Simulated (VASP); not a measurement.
Bi on the Si site in a 216-atom supercell of Si (diamond). The numbers are results of PBE GGA, VASP's PBE PAW potentials (set 64) (plane waves; VASP), not measurements. Run with PREC = Normal, LREAL = Auto, EDIFF = 1E-5, 400 eV cut-off, 1×1×1 Γ-centred mesh, Gaussian smearing of 0.050 eV, potentials Si Bi.

The supercell is sampled at Γ alone, which is coarse: total energies, pressure and levels can be off, energies of defects by several tenths of an eV. Unless said otherwise, spin-orbit coupling is left out, though it shifts the bands of the heavy elements here.

The cell is small, and no image-charge or alignment corrections are applied, so charged states are rough. Cells without a magnetic element ran without spin where the electron count is even or the host is a metal, so triplet states are missed.

| charge q | E(defect, q) − E(host) (eV) |
|---|---|
| +1 | -2.978 |
| 0 | 3.220 |
| -1 | 9.446 |

In the host supercell the valence-band maximum lies at 5.628 eV and the gap between the levels at Γ is 0.75 eV. This mesh misses silicon's conduction-band minimum, so the gap comes out too wide.

Q: With the elements' solids or diatomic molecules as reservoirs, the host's own from the same supercell (μ(Bi) = -3.875 eV, μ(Si) = -5.411 eV), what is the formation energy of the neutral defect?

A: E_f = 3.220 − (-3.875) + (-5.411) = 1.68 eV.

Q: Where do the levels between neighbouring charge states lie, counted from the valence-band maximum?

A: With ε(q/q−1) = E(q−1) − E(q) − E_VBM: ε(+1/0) = 0.57 eV; ε(0/-1) = 0.60 eV. Both lie close to the conduction-band edge, nearer than the errors of this small, uncorrected cell, so they don't show deep levels. Bi is a shallow donor in silicon, and the added electron of the -1 cell sits in conduction-band-like states rather than in a true acceptor level.

Runs of the series that failed, ran out of time, didn't relax or are held back are left out.

In the neutral cell the total moment is imposed (NUPDOWN = 1), so this need not be the lowest spin state.
